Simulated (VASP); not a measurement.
Here is the system:

```yaml
crystal:
  lattice:
    - [3.84078, 0.00000, 0.00000]
    - [0.00000, 3.84078, 0.00000]
    - [0.00000, 0.00000, 3.84078]
  atoms:
    - { symbol: Tl, position: [0.00000, 0.00000, 0.00000] }
    - { symbol: Br, position: [0.50000, 0.50000, 0.50000] }
```

Calculation: LDA (Ceperley-Alder, Perdew-Zunger), VASP's LDA PAW potentials (set 64) (plane waves; VASP 6.6.1). Numerical set-up: 400 eV cut-off, 7×7×7 Γ-centred mesh, Gaussian smearing of 0.010 eV, potentials Tl_d Br.

The dielectric response may not be converged in the k-mesh; for small gaps it tends to come out too large.

Task: The job: TlBr (space group Pm-3m), 2 atoms, LDA, DFPT for ε and Born charges (electric-field response only, no phonon modes), 400 eV, 7×7×7 Γ-centred mesh. Roughly how much core time does it take on a busy server core?

Result: About 3 core-minutes (one run on a shared machine, a rough figure). It had 20 irreducible k-points, 14 bands, up to 1040 plane waves and 105 electronic steps.

The structure comes from a computed database's TlBr entry (Pm-3m); how it stands against other phases isn't given here. It was relaxed first, which changed the volume by -11 %.
